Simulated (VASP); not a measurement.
# MnSe with optB86b-vdW + U: from relaxation to properties, part 2 of 10

What structure does MnSe take at this level, and what are its properties? The start is a cell from a database of measured crystal structures.

VASP 6.6.1, plane waves and PAW; the level of theory is named at each step.

So far, gap on the k-mesh (eV): step 2 (magnetic order: ferromagnetic) 0.664.

The database entry behind the starting cell differs from later determinations by our own check (about 0.4 % short), so it need not match the best structure at ambient conditions.

## 3. Magnetic order: antiferromagnetic, q = (0, 0, 1/2)

This step: optB86b-vdW, DFT+U (Mn d 5 eV), spin-polarised from an antiferromagnetic start; plane waves and PAW (Mn_pv, Se) (VASP 6.6.1).

System of this step: MnSe. The structure is cubic, space group Fm-3m (No. 225). Conventional cell: a = 5.440 Å, b = 5.440 Å, c = 5.440 Å, α = 90.00°, β = 90.00°, γ = 90.00°. Nearest to Mn lie 6 Se at 2.72 Å. Nearest to Se lie 6 Mn at 2.72 Å. Farther neighbours and most contacts between anions are not listed.

Next, a pattern with opposite moments, which needs a doubled cell; q is given in the reciprocal vectors of the primitive cell.

Contents of INCAR:

```
SYSTEM = MnSe
PREC = Accurate
ENCUT = 400
EDIFF = 1E-06
NELM = 100
ISMEAR = 0
SIGMA = 0.05
LREAL = .FALSE.
ALGO = Normal
GGA = MK
AGGAC = 0
LUSE_VDW = .TRUE.
PARAM1 = 0.1234
PARAM2 = 1
LASPH = .TRUE.
NBANDS = 27
ISPIN = 2
MAGMOM = 4 -4 0 0
LDAU = .TRUE.
LDAUTYPE = 2
LDAUL = 2 -1
LDAUU = 5 0
LDAUJ = 0 0
LDAUPRINT = 1
LMAXMIX = 4
LORBIT = 11
LWAVE = .FALSE.
LCHARG = .FALSE.
KPAR = 4
ISIF = 2
```

Contents of POSCAR:

```
MnSe
1.0
    0.0000000000      2.7200000000      2.7200000000
    2.7200000000      0.0000000000      2.7200000000
    5.4400000000      5.4400000000      0.0000000000
Mn Se
2 2
Direct
    0.0000000000      0.0000000000      0.0000000000
    0.0000000000      0.0000000000      0.5000000000
    0.5000000000      0.5000000000      0.2500000000
    0.5000000000      0.5000000000      0.7500000000
```

Contents of KPOINTS:

```
Automatic mesh
0
Gamma
7 7 7
0 0 0
```

The projector-augmented-wave data sets are Mn_pv and Se (PBE family, release 64).

On the command line:

```
> mpirun -np 4 vasp_std
```

Output:

```text
[banner, memory and clock lines left out]
running    4 mpi-ranks, on    1 nodes
 distrk:  each k-point on    1 cores,    4 groups
 distr:  one band on    1 cores,    1 groups

 POSCAR found type information on POSCAR MnSe
 POSCAR found :  2 types and       4 ions
 [... a notice as in an earlier step ...]

 [... a notice as in an earlier step ...]

 LDA part: xc-table for (Slater+PW92), standard interpolation
 POSCAR, INCAR and KPOINTS ok, starting setup
 FFT: planning ... GRIDC
 FFT: planning ... GRID_SOFT
 FFT: planning ... GRID
 WAVECAR not read
 entering main loop
       N       E                     dE             d eps       ncg     rms          rms(c)
DAV:   1     0.332706567504E+03    0.33271E+03   -0.18524E+04  5416   0.122E+03
DAV:   2     0.116771870957E+02   -0.32103E+03   -0.31019E+03  4856   0.361E+02
DAV:   3    -0.109475296009E+02   -0.22625E+02   -0.22218E+02  5553   0.993E+01
DAV:   4    -0.114869948129E+02   -0.53947E+00   -0.53816E+00  5336   0.152E+01
DAV:   5    -0.114939279218E+02   -0.69331E-02   -0.69320E-02  5494   0.204E+00    0.135E+01
DAV:   6    -0.129043968801E+02   -0.14105E+01   -0.18105E+01  4812   0.453E+01    0.146E+01
DAV:   7    -0.140159510549E+02   -0.11116E+01   -0.30558E+00  5042   0.123E+01    0.789E+00
DAV:   8    -0.139791309427E+02    0.36820E-01   -0.23075E-01  5230   0.388E+00    0.502E+00
DAV:   9    -0.140413907312E+02   -0.62260E-01   -0.48534E-02  5147   0.242E+00    0.601E-01
DAV:  10    -0.140413955736E+02   -0.48424E-05   -0.14903E-02  5738   0.124E+00    0.231E-01
DAV:  11    -0.140419306291E+02   -0.53506E-03   -0.13082E-03  5028   0.306E-01    0.129E-01
DAV:  12    -0.140421717456E+02   -0.24112E-03   -0.25263E-04  5335   0.134E-01    0.552E-02
DAV:  13    -0.140422089296E+02   -0.37184E-04   -0.64187E-05  5104   0.447E-02    0.236E-02
DAV:  14    -0.140422150292E+02   -0.60997E-05   -0.49990E-06  5150   0.169E-02    0.105E-02
DAV:  15    -0.140422187697E+02   -0.37404E-05   -0.38898E-06  5077   0.139E-02    0.210E-03
DAV:  16    -0.140422196009E+02   -0.83129E-06   -0.57617E-07  2703   0.514E-03
   1 F= -.14042220E+02 E0= -.14042220E+02  d E =-.634328E-20  mag=     0.0000
```

The job ended after 96 s (4 MPI ranks of AMD EPYC 7R43, shared host; peak memory 2 GiB; 6.3 min of CPU time).

OUTCAR, selected parts (step 3):

```text
  LATTYP: Found a trigonal (rhomboedric) cell.
 ALAT       =     6.6626121004
 COS(alpha) =     0.8333333333

 Subroutine GETGRP returns: Found 12 space group operations
 (whereof 12 operations were pure point group operations)

The static configuration has the point symmetry D_3d.

 Found     44 irreducible k-points:

   k-points           NKPTS =     44   k-points in BZ     NKDIM =     44   number of bands    NBANDS=     27

   dimension x,y,z NGX =    28 NGY =   28 NGZ =   50
   dimension x,y,z NGXF=    56 NGYF=   56 NGZF=  100

   ENCUT  =  400.0 eV  29.40 Ry    5.42 a.u.   6.27  6.27 12.55*2*pi/ulx,y,z

   NELECT =      38.0000    total number of electrons

atom =   1  type =  1  l = 2

 onsite density matrix

spin component  1

  0.9364 -0.0000 -0.0007 -0.0000  0.0000
 -0.0000  0.9364 -0.0003  0.0000  0.0006
 -0.0007 -0.0003  0.9541 -0.0003 -0.0000
 -0.0000  0.0000 -0.0003  0.9364 -0.0006
  0.0000  0.0006 -0.0000 -0.0006  0.9541

spin component  2

  0.0138 -0.0000  0.0006 -0.0000  0.0000
 -0.0000  0.0138  0.0003  0.0000 -0.0005
  0.0006  0.0003  0.0823  0.0003  0.0000
 -0.0000  0.0000  0.0003  0.0138  0.0005
  0.0000 -0.0005  0.0000  0.0005  0.0823

 occupancies and eigenvectors

  o =  0.0138  v =  0.0000  0.0000  0.0000  0.0000  0.0000  0.8141  0.3531 -0.0106  0.4610 -0.0008      0.0000  0.0000  0.0000  0.0000  0.0000  0.0000  0.0000  0.0000  0.0000  0.0000
  o =  0.0138  v =  0.0000  0.0000  0.0000  0.0000  0.0000 -0.0623 -0.7362  0.0008  0.6738 -0.0106      0.0000  0.0000  0.0000  0.0000  0.0000  0.0000  0.0000  0.0000  0.0000  0.0000
  o =  0.0138  v =  0.0000  0.0000  0.0000  0.0000  0.0000  0.5774 -0.5774  0.0000 -0.5774 -0.0000      0.0000  0.0000  0.0000  0.0000  0.0000  0.0000  0.0000  0.0000  0.0000  0.0000
  o =  0.0823  v =  0.0000  0.0000  0.0000  0.0000  0.0000 -0.0086 -0.0054 -0.9891 -0.0032  0.1471      0.0000  0.0000  0.0000  0.0000  0.0000  0.0000  0.0000  0.0000  0.0000  0.0000
  o =  0.0823  v =  0.0000  0.0000  0.0000  0.0000  0.0000  0.0013 -0.0068  0.1471  0.0081  0.9891      0.0000  0.0000  0.0000  0.0000  0.0000  0.0000  0.0000  0.0000  0.0000  0.0000
  o =  0.9363  v = -0.8153 -0.4290 -0.0453 -0.3863  0.0014  0.0000  0.0000  0.0000  0.0000  0.0000      0.0000  0.0000  0.0000  0.0000  0.0000  0.0000  0.0000  0.0000  0.0000  0.0000
  o =  0.9363  v =  0.0247 -0.6937  0.0014  0.7184  0.0453  0.0000  0.0000  0.0000  0.0000  0.0000      0.0000  0.0000  0.0000  0.0000  0.0000  0.0000  0.0000  0.0000  0.0000  0.0000
  o =  0.9365  v =  0.5774 -0.5774 -0.0000 -0.5774 -0.0000  0.0000  0.0000  0.0000  0.0000  0.0000      0.0000  0.0000  0.0000  0.0000  0.0000  0.0000  0.0000  0.0000  0.0000  0.0000
  o =  0.9542  v = -0.0045  0.0296  0.1210 -0.0341  0.9916  0.0000  0.0000  0.0000  0.0000  0.0000      0.0000  0.0000  0.0000  0.0000  0.0000  0.0000  0.0000  0.0000  0.0000  0.0000
  o =  0.9542  v = -0.0368 -0.0223  0.9916 -0.0145 -0.1210  0.0000  0.0000  0.0000  0.0000  0.0000      0.0000  0.0000  0.0000  0.0000  0.0000  0.0000  0.0000  0.0000  0.0000  0.0000

atom =   2  type =  1  l = 2

 onsite density matrix

spin component  1

spin component  2

 occupancies and eigenvectors

  o =  0.0138  v = -0.6213  0.1481  0.0081 -0.7694  0.0069  0.0000  0.0000  0.0000  0.0000  0.0000      0.0000  0.0000  0.0000  0.0000  0.0000  0.0000  0.0000  0.0000  0.0000  0.0000
  o =  0.0138  v = -0.5297 -0.8029  0.0069  0.2732 -0.0081  0.0000  0.0000  0.0000  0.0000  0.0000      0.0000  0.0000  0.0000  0.0000  0.0000  0.0000  0.0000  0.0000  0.0000  0.0000
  o =  0.0138  v =  0.5774 -0.5774  0.0000 -0.5774 -0.0000  0.0000  0.0000  0.0000  0.0000  0.0000      0.0000  0.0000  0.0000  0.0000  0.0000  0.0000  0.0000  0.0000  0.0000  0.0000
  o =  0.0823  v = -0.0086 -0.0055 -0.9859 -0.0030  0.1668  0.0000  0.0000  0.0000  0.0000  0.0000      0.0000  0.0000  0.0000  0.0000  0.0000  0.0000  0.0000  0.0000  0.0000  0.0000
  o =  0.0823  v =  0.0014 -0.0067  0.1668  0.0081  0.9859  0.0000  0.0000  0.0000  0.0000  0.0000      0.0000  0.0000  0.0000  0.0000  0.0000  0.0000  0.0000  0.0000  0.0000  0.0000
  o =  0.9363  v =  0.0000  0.0000  0.0000  0.0000  0.0000 -0.5379 -0.8000 -0.0299  0.2621  0.0341      0.0000  0.0000  0.0000  0.0000  0.0000  0.0000  0.0000  0.0000  0.0000  0.0000
  o =  0.9363  v =  0.0000  0.0000  0.0000  0.0000  0.0000 -0.6132  0.1592 -0.0341 -0.7724 -0.0299      0.0000  0.0000  0.0000  0.0000  0.0000  0.0000  0.0000  0.0000  0.0000  0.0000
  o =  0.9365  v =  0.0000  0.0000  0.0000  0.0000  0.0000  0.5774 -0.5774 -0.0000 -0.5774 -0.0000      0.0000  0.0000  0.0000  0.0000  0.0000  0.0000  0.0000  0.0000  0.0000  0.0000
  o =  0.9542  v =  0.0000  0.0000  0.0000  0.0000  0.0000  0.0220 -0.0148 -0.5925  0.0368 -0.8043      0.0000  0.0000  0.0000  0.0000  0.0000  0.0000  0.0000  0.0000  0.0000  0.0000
  o =  0.9542  v =  0.0000  0.0000  0.0000  0.0000  0.0000 -0.0298 -0.0339  0.8043  0.0041 -0.5925      0.0000  0.0000  0.0000  0.0000  0.0000  0.0000  0.0000  0.0000  0.0000  0.0000

 E-fermi :   5.2242

 spin component 1
 k-point     1 :       0.0000    0.0000    0.0000
  band No.  band energies     occupation
    ...
     15       4.0714      1.00000
     16       4.0714      1.00000
     17       4.4265      1.00000
     18       4.4265      1.00000
     19       4.4287      1.00000
     20       7.2075      0.00000
     21       8.1052      0.00000
     22       8.1052      0.00000
     23       8.1338      0.00000
     24       8.4685      0.00000
    ...

 k-point     2 :       0.1429    0.0000    0.0000
  band No.  band energies     occupation
    ...
     15       3.0046      1.00000
     16       3.2351      1.00000
     17       3.6385      1.00000
     18       4.5673      1.00000
     19       4.5743      1.00000
     20       7.8298      0.00000
     21       7.9498      0.00000
     22       8.3191      0.00000
     23       8.5441      0.00000
     24       8.6140      0.00000
    ...

 k-point     3 :       0.2857    0.0000    0.0000
  band No.  band energies     occupation
    ...
     15       1.4521      1.00000
     16       2.1771      1.00000
     17       3.0968      1.00000
     18       4.4182      1.00000
     19       4.4432      1.00000
     20       7.4351      0.00000
     21       7.9551      0.00000
     22       8.4544      0.00000
     23       8.5128      0.00000
     24       8.8365      0.00000
    ...

 k-point     4 :       0.4286    0.0000    0.0000
  band No.  band energies     occupation
    ...
     15       0.8432      1.00000
     16       2.5072      1.00000
     17       2.7491      1.00000
     18       4.1845      1.00000
     19       4.3060      1.00000
     20       6.7522      0.00000
     21       7.2523      0.00000
     22       8.4002      0.00000
     23       8.7155      0.00000
     24       9.0203      0.00000
    ...

Total vdW correction in eV:      6.8183919

  Total        1.0104931      1.0104931      1.0104931     -0.0433681      0.0433681      0.0433681
  in kB       20.1130185     20.1130185     20.1130185     -0.8632064      0.8632064      0.8632064
  external PRESSURE =      20.1130185 kB  Pullay stress =       0.0000000 kB

  energy-cutoff  :      400.00
  volume of cell :       80.49
      direct lattice vectors                 reciprocal lattice vectors
     0.000000000  2.720000000  2.720000000    -0.183823529  0.183823529  0.183823529
     2.720000000  0.000000000  2.720000000     0.183823529 -0.183823529  0.183823529
     5.440000000  5.440000000  0.000000000     0.091911765  0.091911765 -0.091911765

 POSITION                                       TOTAL-FORCE (eV/Angst)
 -----------------------------------------------------------------------------------
      0.00000      0.00000      0.00000        -0.000000     -0.000000      0.000000
      2.72000      2.72000      0.00000        -0.000000     -0.000000      0.000000
      2.72000      2.72000      2.72000         0.000000      0.000000      0.000000
      5.44000      5.44000      2.72000        -0.000000     -0.000000     -0.000000
 -----------------------------------------------------------------------------------
    total drift:                               -0.000000      0.000000      0.000000

  FREE ENERGIE OF THE ION-ELECTRON SYSTEM (eV)
  ---------------------------------------------------
  free  energy   TOTEN  =       -14.0422196009 eV

  energy  without entropy=      -14.0422196009  energy(sigma->0) =      -14.04221960

Total vdW correction in eV:      6.8183685

 total charge
# of ion       s       p       d       tot
------------------------------------------
    1        0.226   6.163   4.906  11.295
    2        0.226   6.163   4.906  11.295
    3        1.443   2.470   0.023   3.936
    4        1.443   2.470   0.023   3.936
--------------------------------------------------
tot          3.338  17.265   9.858  30.461

 magnetization (x)
# of ion       s       p       d       tot
------------------------------------------
    1        0.026   0.021   4.501   4.548
    2       -0.026  -0.021  -4.501  -4.548
    3        0.000   0.000   0.000   0.000
    4        0.000   0.000   0.000   0.000
--------------------------------------------------
tot          0.000   0.000   0.000   0.000

[... 6 further parts left out ...]
```

At this level the cell is under a pressure of 2.0 GPa, so at these settings it is away from equilibrium.

Numbers from this step:

- electrons: 38
- bands: 27
- irreducible k-points: 44
- symmetry operations: 12
- free energy (TOTEN): -14.04 eV
- Fermi energy: 5.224 eV
- pressure: 2.011 GPa
- valence top at k: 0, 0, 0.4286
- least direct gap at k: 0.4286, 0, 0
- gap on the k-mesh: 1.786 eV
- least direct gap on the k-mesh: 2.446 eV

Spin moment in the PAW sphere by atom:

```csv
atom,spin moment in the PAW sphere (μB)
Mn1,4.55
Mn2,-4.55
Se3,0.00
Se4,0.00
```

The energy lies -15.0 meV an atom from the first pattern. The run ends antiferromagnetic with a largest moment of 4.55 μB, and the mesh shows a gap of 1.79 eV.

(Continued in part 3 of 10.)

[Lines on the potential files, build, host, timing and source positions are cut from VASP's logs without a mark.]

[Logs are printed without paths, hosts, clocks, repeated set-up lines and the standing remarks that a program may print on its own settings, such as how far it seeks lower states.]

[Hosts, paths, dates, database ids (printed as entryN), source tags and the programs' standing remarks are cut or masked in the printed files.]

[A measured line is paired with the nearest computed mode of its activity, which favours agreement.]

[In band tables of VASP the shares of atoms and orbitals are scaled to a sum of 1 inside the atoms' spheres.]
